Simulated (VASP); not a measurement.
Method: r2SCAN meta-GGA, VASP's PBE PAW potentials (set 64) (plane waves; VASP 6.6.1).

A VASP calculation is set up with these files.

**INCAR**
```
! general
SYSTEM  = Mg2Sn
PREC    = Accurate
ENCUT   = 520   ! plane-wave cut-off (eV)
LREAL   = .FALSE.
LASPH   = .TRUE.   ! aspherical one-centre terms

! electronic loop
EDIFF   = 1E-6
NELM    = 100
ALGO    = Normal
LMAXMIX = 4   ! l cut-off of mixed one-centre charges
LMIXTAU = .TRUE.

! smearing
ISMEAR  = 0   ! Gaussian
SIGMA   = 0.05

! functional
METAGGA = R2SCAN

! ions
IBRION  = 2   ! conjugate gradients
NSW     = 60
ISIF    = 3   ! ions, shape and volume
EDIFFG  = -0.02   ! ionic stop

! output
LWAVE   = .FALSE.
LCHARG  = .FALSE.
```

### POSCAR
```
Mg2Sn
1
   -0.0000000000     3.3717602683     3.3717602683
    3.3717602683     0.0000000000     3.3717602683
    3.3717602683     3.3717602683    -0.0000000000
Mg Sn
2 1
Direct
  0.2500000000   0.2500000000   0.2500000000
  0.7500000000   0.7500000000   0.7500000000
  0.0000000000   0.0000000000   0.0000000000
```

File KPOINTS:
```
Automatic mesh
0
Gamma
5 5 5
0 0 0
```

POTCAR, in this order: Mg Sn_d (PBE.64 set). Program: vasp_std.

What VASP printed:

OUTCAR:
```
 ion  position               nearest neighbor table
   1  0.250  0.250  0.250-   3 2.92   3 2.92   3 2.92   3 2.92   2 3.37   2 3.37   2 3.37   2 3.37
                             2 3.37   2 3.37
   2  0.750  0.750  0.750-   3 2.92   3 2.92   3 2.92   3 2.92   1 3.37   1 3.37   1 3.37   1 3.37
                             1 3.37   1 3.37
   3  0.000  0.000  0.000-   2 2.92   2 2.92   2 2.92   1 2.92   2 2.92   1 2.92   1 2.92   1 2.92
  LATTYP: Found a face centered cubic cell.
 ALAT       =     6.7435205366
 Subroutine PRICEL returns:
 Original cell was already a primitive cell.
 Subroutine GETGRP returns: Found 48 space group operations
The static configuration has the point symmetry O_h .
The dynamic configuration has the point symmetry O_h .
 Subroutine INISYM returns: Found 48 space group operations
 Subroutine IBZKPT returns following result:
 Found     10 irreducible k-points:

 Following reciprocal coordinates:
            Coordinates               Weight
  0.000000  0.000000  0.000000      1.000000
  0.200000  0.000000  0.000000      8.000000
  0.400000  0.000000  0.000000      8.000000
  0.200000  0.200000  0.000000      6.000000
  0.400000  0.200000  0.000000     24.000000
 -0.400000  0.200000  0.000000     24.000000
...
```

File OSZICAR:
```
       N       E                     dE             d eps       ncg     rms          rms(c)
DAV:   1     0.653450015450E+02    0.65345E+02   -0.88104E+03   260   0.149E+03
DAV:   2    -0.289437437351E+02   -0.94289E+02   -0.92746E+02   260   0.313E+02
DAV:   3    -0.360619001691E+02   -0.71182E+01   -0.70033E+01   353   0.857E+01
DAV:   4    -0.362345803716E+02   -0.17268E+00   -0.17263E+00   290   0.154E+01
DAV:   5    -0.362429274860E+02   -0.83471E-02   -0.83470E-02   381   0.301E+00    0.463E+00
DAV:   6    -0.338359979959E+02    0.24069E+01   -0.99386E-01   295   0.144E+01    0.220E+00
DAV:   7    -0.332834426666E+02    0.55256E+00   -0.65770E-01   300   0.796E+00    0.503E-01
DAV:   8    -0.337912682780E+02   -0.50783E+00   -0.38790E-01   270   0.656E+00    0.632E-01
DAV:   9    -0.337644427948E+02    0.26825E-01   -0.51989E-02   265   0.265E+00    0.247E-01
DAV:  10    -0.337715508300E+02   -0.71080E-02   -0.22810E-02   260   0.154E+00    0.892E-02
DAV:  11    -0.337706324276E+02    0.91840E-03   -0.53434E-03   270   0.108E+00    0.683E-02
DAV:  12    -0.337709515529E+02   -0.31913E-03   -0.20098E-03   260   0.537E-01    0.519E-02
DAV:  13    -0.337709752115E+02   -0.23659E-04   -0.80868E-05   340   0.613E-02    0.665E-02
DAV:  14    -0.337708326206E+02    0.14259E-03   -0.15833E-04   265   0.162E-01    0.586E-02
DAV:  15    -0.337707347339E+02    0.97887E-04   -0.55242E-05   270   0.733E-02    0.569E-02
DAV:  16    -0.337708206854E+02   -0.85952E-04   -0.10354E-04   265   0.132E-01    0.556E-02
DAV:  17    -0.337708283408E+02   -0.76553E-05   -0.51858E-06   285   0.228E-02    0.530E-02
DAV:  18    -0.337708305591E+02   -0.22183E-05   -0.12307E-06   215   0.170E-02    0.497E-02
DAV:  19    -0.337708311974E+02   -0.63831E-06   -0.17789E-06   246   0.158E-02
   1 F= -.33770831E+02 E0= -.33770831E+02  d E =-.337708E+02
```

**OUTCAR**
```
------------------------ aborting loop because EDIFF is reached ----------------------------------------
  FORCE on cell =-STRESS in cart. coord.  units (eV):
  Direction    XX          YY          ZZ          XY          YZ          ZX
  --------------------------------------------------------------------------------------
  Total       -0.0580650     -0.0580650     -0.0580650     -0.0000000     -0.0000000      0.0000000
  in kB       -1.2134588     -1.2134588     -1.2134588     -0.0000000     -0.0000000      0.0000000
  external PRESSURE =      -1.2134588 kB  Pullay stress =       0.0000000 kB
  volume of cell :       76.67
      direct lattice vectors                 reciprocal lattice vectors
     0.000000000  3.371760268  3.371760268    -0.148290495  0.148290495  0.148290495
     3.371760268  0.000000000  3.371760268     0.148290495 -0.148290495  0.148290495
     3.371760268  3.371760268  0.000000000     0.148290495  0.148290495 -0.148290495
 POSITION                                       TOTAL-FORCE (eV/Angst)
 -----------------------------------------------------------------------------------
      1.68588      1.68588      1.68588         0.000000      0.000000      0.000000
      5.05764      5.05764      5.05764         0.000000      0.000000     -0.000000
      0.00000      0.00000      0.00000        -0.000000     -0.000000     -0.000000
 -----------------------------------------------------------------------------------
    total drift:                               -0.000000      0.000000     -0.000000
  FREE ENERGIE OF THE ION-ELECTRON SYSTEM (eV)
  ---------------------------------------------------
  free  energy   TOTEN  =       -33.7708311974 eV

  energy  without entropy=      -33.7708310121  energy(sigma->0) =      -33.77083110

 reached required accuracy - stopping structural energy minimisation
```
(Selected blocks of OUTCAR.)

The compound is Mg2Sn in the antifluorite structure. It was relaxed first. The start is the result of an earlier pass.
